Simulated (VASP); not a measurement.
# BiSb (CsCl type) (Pm-3m) in VASP: notebook

Runs on BiSb (CsCl type). Level: PBEsol. Tasks: relaxation of cell and atoms.

All numbers are computed with VASP 6.6.1; they aren't measurements. Logs are shortened: lines on timing, memory, paths and dates and some standing lists are left out, and cuts for length are marked.

### Step 1. The cell of the first run

The structure is cubic, space group Pm-3m (No. 221). Conventional cell: a = 3.378 Å, b = 3.378 Å, c = 3.378 Å, α = 90.00°, β = 90.00°, γ = 90.00°. Within 3.9 Å of Bi (site symmetry m-3m) lie 8 Sb at 2.93 Å and 6 Bi at 3.38 Å. Within 3.9 Å of Sb (site symmetry m-3m) lie 8 Bi at 2.93 Å and 6 Sb at 3.38 Å.

### Step 2. Relaxation of cell and atoms, PBEsol, target pressure 57 GPa, at which the enthalpy is minimised

Input file INCAR:

```
SYSTEM = BiSb
ALGO = Normal ; EDIFF = 1E-6
EDIFFG = -0.005 ; ENCUT = 600
GGA = PS ; IBRION = 2
ISIF = 3 ; ISMEAR = -1
LASPH = .True. ; LCHARG = .False.
LREAL = .False. ; LWAVE = .False.
NELM = 100 ; NSW = 32
PREC = Accurate ; PSTRESS = 570.0
SIGMA = 0.1
```

Input file KPOINTS:

```
k-points
0
Gamma
  13 13 13
  0 0 0
```

Input file POSCAR:

```
BiSb
1.0
    3.3783546874      0.0000000000      0.0000000000
    0.0000000000      3.3783546874      0.0000000000
    0.0000000000      0.0000000000      3.3783546874
Bi Sb
1 1
Direct
    0.0000000000      0.0000000000      0.0000000000
    0.5000000000      0.5000000000      0.5000000000
```

Potentials or basis: VASP PAW PBE potentials, release 64 (Bi_d, Sb).

The run is started by

```bash
cat potpaw_PBE.64/Bi_d/POTCAR potpaw_PBE.64/Sb/POTCAR > POTCAR
mpirun -np 1 vasp_std > vasp.out
```

OUTCAR:

```text
SYSTEM = BiSb
   EDIFF = 1E-6
   EDIFFG = -0.005
   ENCUT = 600
   GGA = PS
   IBRION = 2
   ISIF = 3
   ISMEAR = -1
   LASPH = .True.
   LREAL = .False.
   NELM = 100
   NSW = 32
   PREC = Accurate
   PSTRESS = 570.0

 ion  position               nearest neighbor table
   1  0.000  0.000  0.000-   2 2.93   2 2.93   2 2.93   2 2.93   2 2.93   2 2.93   2 2.93   2 2.93

   2  0.500  0.500  0.500-   1 2.93   1 2.93   1 2.93   1 2.93   1 2.93   1 2.93   1 2.93   1 2.93

  LATTYP: Found a simple cubic cell.
 ALAT       =     3.3783546874

  Lattice vectors:

 A1 = (   3.3783546874,   0.0000000000,   0.0000000000)
 A2 = (   0.0000000000,   3.3783546874,   0.0000000000)
 A3 = (   0.0000000000,   0.0000000000,   3.3783546874)

Analysis of symmetry for initial positions (statically):
=====================================================================
 Subroutine PRICEL returns:
 Original cell was already a primitive cell.

 Routine SETGRP: Setting up the symmetry group for a
 simple cubic supercell.

 Subroutine GETGRP returns: Found 48 space group operations
 (whereof 48 operations were pure point group operations)
 out of a pool of 48 trial point group operations.

The static configuration has the point symmetry O_h .

Analysis of symmetry for dynamics (positions and initial velocities):
=====================================================================
 Subroutine PRICEL returns:
 Original cell was already a primitive cell.

 Routine SETGRP: Setting up the symmetry group for a
 simple cubic supercell.

 Subroutine GETGRP returns: Found 48 space group operations
 (whereof 48 operations were pure point group operations)
 out of a pool of 48 trial point group operations.

The dynamic configuration has the point symmetry O_h .

 Subroutine INISYM returns: Found 48 space group operations
 (whereof 48 operations are pure point group operations),
 and found     1 'primitive' translations

----------------------------------------------------------------------------------------

                                     Primitive cell

  volume of cell :      38.5581

  direct lattice vectors                    reciprocal lattice vectors
     3.378354687  0.000000000  0.000000000     0.296002076  0.000000000  0.000000000
     0.000000000  3.378354687  0.000000000     0.000000000  0.296002076  0.000000000
     0.000000000  0.000000000  3.378354687     0.000000000  0.000000000  0.296002076

  length of vectors
     3.378354687  3.378354687  3.378354687     0.296002076  0.296002076  0.296002076

  position of ions in fractional coordinates (direct lattice)
     0.000000000  0.000000000  0.000000000
     0.500000000  0.500000000  0.500000000

  ion indices of the primitive-cell ions
   primitive index   ion index
                 1           1
                 2           2

----------------------------------------------------------------------------------------

 KPOINTS: k-points

Automatic generation of k-mesh.
 Grid dimensions read from file:
 generate k-points for:   13   13   13

 Generating k-lattice:

  Cartesian coordinates                     Fractional coordinates (reciprocal lattice)
     0.022769390  0.000000000  0.000000000     0.076923077  0.000000000  0.000000000
     0.000000000  0.022769390  0.000000000     0.000000000  0.076923077  0.000000000
     0.000000000  0.000000000  0.022769390     0.000000000  0.000000000  0.076923077

  Length of vectors
     0.022769390  0.022769390  0.022769390

  Shift w.r.t. Gamma in fractional coordinates (k-lattice)
     0.000000000  0.000000000  0.000000000

 Subroutine IBZKPT returns following result:
 ===========================================

 Found     84 irreducible k-points:

 Following reciprocal coordinates:
            Coordinates               Weight
  0.000000  0.000000  0.000000      1.000000
  0.076923  0.000000  0.000000      6.000000
  0.153846  0.000000  0.000000      6.000000
  0.230769  0.000000  0.000000      6.000000
  0.307692  0.000000  0.000000      6.000000
  0.384615  0.000000  0.000000      6.000000
[... 16 lines left out ...]
  0.307692  0.307692  0.000000     12.000000
  0.384615  0.307692  0.000000     24.000000
 [... further k-points ...]
   k-points           NKPTS =     84   k-points in BZ     NKDIM =     84   number of bands    NBANDS=     14
   number of dos      NEDOS =    301   number of ions     NIONS =      2
   total plane-waves  NPLWV =  21952
   dimension x,y,z NGX =    28 NGY =   28 NGZ =   28
   dimension x,y,z NGXF=    56 NGYF=   56 NGZF=   56
   ions per type =               1   1
   NGX,Y,Z   is equivalent  to a cutoff of  13.78, 13.78, 13.78 a.u.
   NGXF,Y,Z  is equivalent  to a cutoff of  27.56, 27.56, 27.56 a.u.
 SYSTEM =  BiSb
   PREC   = accura    normal or accurate (medium, high low for compatibility)
   ISTART =      0    job   : 0-new  1-cont  2-samecut
   ICHARG =      2    charge: 1-file 2-atom 10-const
   ISPIN  =      1    spin polarized calculation?
   LNONCOLLINEAR =      F non collinear calculations
   LSORBIT =      F    spin-orbit coupling
   LASPH  =      T    aspherical Exc in radial PAW
   ENCUT  =  600.0 eV  44.10 Ry    6.64 a.u.   6.75  6.75  6.75*2*pi/ulx,y,z
   NELM   =    100;   NELMIN=  2; NELMDL= -5     # of ELM steps
   EDIFF  = 0.1E-05   stopping-criterion for ELM
   LREAL  =      F    real-space projection
   EDIFFG = -.5E-02   stopping-criterion for IOM
   NSW    =     32    number of steps for IOM
   IBRION =      2    ionic relax: 0-MD 1-quasi-New 2-CG
   NFREE  =      1    steps in history (QN), initial steepest desc. (CG)
   ISIF   =      3    stress and relaxation
   ISYM   =      2    0-nonsym 1-usesym 2-fastsym
   POTIM  = 0.5000    time-step for ionic-motion
   TEBEG  =    0.0;   TEEND  =   0.0 temperature during run
   PSTRESS=  570.0 pullay stress
   NELECT =      20.0000    total number of electrons
   NUPDOWN=      -1.0000    fix difference up-down
   EMIN   =  10.00;   EMAX   =-10.00  energy-range for DOS
   EFERMI =   0.00;   METHOD = LEGACY
   ISMEAR =    -1;   SIGMA  =   0.10  broadening in eV -4-tet -1-fermi 0-gaus
   EFERMI_NEDOS =   21; number of points for ismear=-14 and -15
   IALGO  =     38    algorithm
   IMIX   =      4    mixing-type and parameters
     AMIX     =   0.40;   BMIX     =  1.00
     AMIX_MAG =   1.60;   BMIX_MAG =  1.00
  volume/ion in A,a.u.               =      19.28       130.10
  Fermi-wavevector in a.u.,A,eV,Ry     =   1.315365  2.485679 23.540594  1.730185
  Thomas-Fermi vector in A             =   2.445553
   LORBIT       =      0    0 simple, 1 ext, 2 COOP (PROOUT), +10 PAW based schemes
   GGA     = PS    functional components
   LHFCALC =     F    Hartree Fock is set to
   AEXX    =    0.0000 exact exchange contribution
   IVDW    =     0    specifies the selected vdW correction
   LEPSILON=     F    determine dielectric tensor
   LRPA    =     F    only Hartree local field effects (RPA)
 conjugate gradient relaxation of ions
 non-spin polarized calculation
  energy-cutoff  :      600.00
  volume of cell :       38.56
 maximum number of plane-waves:      1319
 NGX is ok and might be reduce to    28
   NGX = 13   NGY = 13   NGZ = 13

--------------------------------------- Ionic step        1  -------------------------------------------

 number of electron      20.0000002 magnetization

 Free energy of the ion-electron system (eV)
  ---------------------------------------------------
  ext. energy  EPLUGINS =         0.00000000
  ---------------------------------------------------
  free energy    TOTEN  =        -6.41255990 eV

  energy without entropy =       -6.38895884  energy(sigma->0) =       -6.40075937

------------------------ aborting loop because EDIFF is reached ----------------------------------------

  FORCE on cell =-STRESS in cart. coord.  units (eV):
  Direction    XX          YY          ZZ          XY          YZ          ZX
  --------------------------------------------------------------------------------------
  -------------------------------------------------------------------------------------
  Total       13.8046483     13.8046483     13.8046483      0.0000000     -0.0000000      0.0000000
  in kB      573.6146047    573.6146047    573.6146047      0.0000000     -0.0000000      0.0000000
  external PRESSURE =       3.6146047 kB  Pullay stress =     570.0000000 kB

 VOLUME and BASIS-vectors are now :
 -----------------------------------------------------------------------------
  energy-cutoff  :      600.00
  volume of cell :       38.56
      direct lattice vectors                 reciprocal lattice vectors
     3.378354687  0.000000000  0.000000000     0.296002076  0.000000000  0.000000000
     0.000000000  3.378354687  0.000000000     0.000000000  0.296002076  0.000000000
     0.000000000  0.000000000  3.378354687     0.000000000  0.000000000  0.296002076
[... 46 lines left out ...]
  FREE ENERGIE OF THE ION-ELECTRON SYSTEM (eV)
  ---------------------------------------------------
  free  energy   TOTEN  =        -6.4982572043 eV

  energy  without entropy=       -6.4742608035  energy(sigma->0) =       -6.48625900

  enthalpy is  TOTEN    =         7.3059343444 eV   P V=       13.8041915487

--------------------------------------- Ionic step        3  -------------------------------------------

 number of electron      20.0000001 magnetization

 Free energy of the ion-electron system (eV)
  ---------------------------------------------------
  ext. energy  EPLUGINS =         0.00000000
  ---------------------------------------------------
  free energy    TOTEN  =        -6.42933333 eV

  energy without entropy =       -6.40565726  energy(sigma->0) =       -6.41749530

 E-fermi :  14.3500     XC(G=0): -12.3809

 val. band max:       14.3119538100   @ k =   0.3077   0.3077   0.0000
 cond. band min:      14.3596053812   @ k =   0.4615   0.4615   0.1538
 fundamental gap:      0.0476515712
 Fermi energy:        14.3499938706

 k-point     1 :       0.0000    0.0000    0.0000
  band No.  band energies     occupation
      1      -9.2649      2.00000
      2      -9.2649      2.00000
      3      -9.0357      2.00000
      4      -9.0357      2.00000
      5      -9.0357      2.00000
      6      -2.8029      2.00000
      7       9.4230      2.00000
      8      11.2663      2.00000
      9      11.2663      2.00000
     10      11.2663      2.00000
     11      16.9987      0.00000
     12      16.9987      0.00000
     13      23.4474      0.00000
     14      23.4474      0.00000

 k-point     2 :       0.0769    0.0000    0.0000
  band No.  band energies     occupation
      1      -9.2642      2.00000
      2      -9.2528      2.00000
      3      -9.0409      2.00000
      4      -9.0409      2.00000
      5      -9.0356      2.00000
      6      -2.7172      2.00000
      7       8.6898      2.00000
      8      11.3732      2.00000
      9      11.3732      2.00000
     10      11.6290      2.00000
[... 362 lines left out ...]
 k-point    24 :       0.3846    0.3077    0.0000
  band No.  band energies     occupation
      1      -9.2062      2.00000
      2      -9.1752      2.00000
      3      -9.1000      2.00000
      4      -9.0808      2.00000
      5      -8.9949      2.00000
      6       0.6740      2.00000
      7       4.1123      2.00000
      8       7.2887      2.00000
      9      10.4406      2.00000
     10      15.0282      0.00227
     11      17.0504      0.00000
     12      17.6539      0.00000
     13      19.2568      0.00000
     14      22.6824      0.00000

 [... further k-points ...]

------------------------ aborting loop because EDIFF is reached ----------------------------------------

  FORCE on cell =-STRESS in cart. coord.  units (eV):
  Direction    XX          YY          ZZ          XY          YZ          ZX
  --------------------------------------------------------------------------------------
  -------------------------------------------------------------------------------------
  Total       13.7379578     13.7379578     13.7379578      0.0000000      0.0000000      0.0000000
  in kB      570.1484605    570.1484605    570.1484605      0.0000000      0.0000000      0.0000000
  external PRESSURE =       0.1484605 kB  Pullay stress =     570.0000000 kB

 VOLUME and BASIS-vectors are now :
 -----------------------------------------------------------------------------
  energy-cutoff  :      600.00
  volume of cell :       38.61
      direct lattice vectors                 reciprocal lattice vectors
     3.379726849  0.000000000  0.000000000     0.295881900 -0.000000000  0.000000000
     0.000000000  3.379726849  0.000000000    -0.000000000  0.295881900  0.000000000
    -0.000000000 -0.000000000  3.379726849    -0.000000000 -0.000000000  0.295881900

 POSITION                                       TOTAL-FORCE (eV/Angst)
 -----------------------------------------------------------------------------------
      0.00000      0.00000      0.00000        -0.000000     -0.000000      0.000000
      1.68986      1.68986      1.68986         0.000000      0.000000      0.000000
 -----------------------------------------------------------------------------------
    total drift:                               -0.000000     -0.000000     -0.000000

  FREE ENERGIE OF THE ION-ELECTRON SYSTEM (eV)
  ---------------------------------------------------
  free  energy   TOTEN  =        -6.4293333334 eV

  energy  without entropy=       -6.4056572583  energy(sigma->0) =       -6.41749530

  enthalpy is  TOTEN    =         7.3050472806 eV   P V=       13.7343806140

 reached required accuracy - stopping structural energy minimisation
```

Run time: 46 s. Hardware: 1 thread of AMD EPYC 9R45 (Zen 5), shared host; peak memory 0.18 GiB.

What came out:

```yaml
Free_energy: -6.4293 eV
Relaxed_volume: 19.30 Å³/atom
Relaxed_cell: a = 3.380 Å, b = 3.380 Å, c = 3.380 Å, α = 90.00°, β = 90.00°, γ = 90.00°
Space_group_after_relaxing_to_0.1_Å: Pm-3m (No. 221)
Energy_change_on_relaxing_the_run_minimises_the_enthalpy: -8.4 meV/atom
Ionic_steps: 3
Pressure_after_relaxing: 57.0 GPa
Band_gap_on_the_k_mesh: zero (bands 10 and 11 overlap by 5.55 eV)
```

The path:
```
step  energy change (eV)  largest force (eV/Å)  pressure (GPa)  volume (Å³)
   1              0.0000                0.0000           57.36        38.56
   2             -0.0857                0.0000           55.57        38.80
   3             -0.0168                0.0000           57.01        38.61
```

Final structure:
```
Bi Sb
1.0
     3.37973    0.00000    0.00000
     0.00000    3.37973    0.00000
     0.00000    0.00000    3.37973
Bi Sb
1 1
Direct
  0.00000 0.00000 0.00000
  0.50000 0.50000 0.50000
```

Caveat: the cell is relaxed towards a set pressure, so the run minimises the enthalpy, not the energy; the PAW data sets were made with another functional, which shifts forces and pressure a little; spin-orbit coupling is left out, which moves the levels of the heavy elements.

### Step 3. Relaxation of cell and atoms, PBEsol, target pressure 57 GPa, at which the enthalpy is minimised

This run uses another cell than the first one, of 20.31 Å³/atom.

Input file INCAR:

```
PREC = Accurate ; ENCUT = 600
EDIFF = 1E-7 ; ISMEAR = -1
SIGMA = 0.1 ; LREAL = False
LASPH = True ; NELM = 60
ALGO = Normal ; ISIF = 3
LWAVE = False ; LCHARG = False
GGA = PS ; IBRION = 2
NSW = 60 ; EDIFFG = -0.005
PSTRESS = 570.0
```

Input file KPOINTS:

```
regular mesh
0
Gamma
  13 13 13
```

Input file POSCAR:

```
BiSb
1.0
    3.4373911633      0.0000000000      0.0000000000
    0.0000000000      3.4373911633      0.0000000000
    0.0000000000      0.0000000000      3.4373911633
Bi Sb
1 1
Direct
    0.0000000000      0.0000000000      0.0000000000
    0.5000000000      0.5000000000      0.5000000000
```

Potentials or basis: VASP PAW PBE potentials, release 64 (Bi_d, Sb).

The run is started by

```bash
cat potpaw_PBE.64/Bi_d/POTCAR potpaw_PBE.64/Sb/POTCAR > POTCAR
mpirun -np 1 vasp_std > vasp.out
```

Wall time 2 min (1 thread of AMD EPYC 9R45 (Zen 5), shared host); peak memory 0.19 GiB.

Results (log left out):

| Quantity | Value |
| --- | --- |
| Free energy | -6.4304 eV |
| Relaxed volume | 19.30 Å³/atom |
| Relaxed cell | a = 3.380 Å, b = 3.380 Å, c = 3.380 Å, α = 90.00°, β = 90.00°, γ = 90.00° |
| Space group after relaxing (to 0.1 Å) | Pm-3m (No. 221) |
| Energy change on relaxing (the run minimises the enthalpy) | +313.8 meV/atom |
| Ionic steps | 7 |
| Pressure after relaxing | 57.0 GPa |
| Band gap on the k mesh | zero (bands 10 and 11 overlap by 5.55 eV) |

The path:
```tsv
step	energy change (eV)	largest force (eV/Å)	pressure (GPa)	volume (Å³)
1	0.0000	0.0000	43.70	40.62
2	4.7733	0.0000	142.38	31.49
3	0.5653	0.0000	55.70	38.78
4	0.6157	0.0000	56.76	38.64
5	0.6295	0.0000	57.05	38.60
6	0.6201	0.0000	56.85	38.63
7	0.6276	0.0000	57.01	38.61
```

Final structure:
```
CELL_PARAMETERS angstrom
3.37979 0.00000 0.00000
0.00000 3.37979 0.00000
0.00000 0.00000 3.37979
ATOMIC_POSITIONS crystal
Bi 0.00000 0.00000 0.00000
Sb 0.50000 0.50000 0.50000
```

Levels at points of the mesh, in eV from the Fermi level:
| k point | band 8 | band 9 | band 10 | band 11 | band 12 | band 13 |
| --- | --- | --- | --- | --- | --- | --- |
| (0.00, 0.00, 0.00) | -3.08 | -3.08 | -3.08 | 2.65 | 2.65 | 9.10 |

Caveat: the cell is relaxed towards a set pressure, so the run minimises the enthalpy, not the energy; the PAW data sets were made with another functional, which shifts forces and pressure a little; spin-orbit coupling is left out, which moves the levels of the heavy elements.
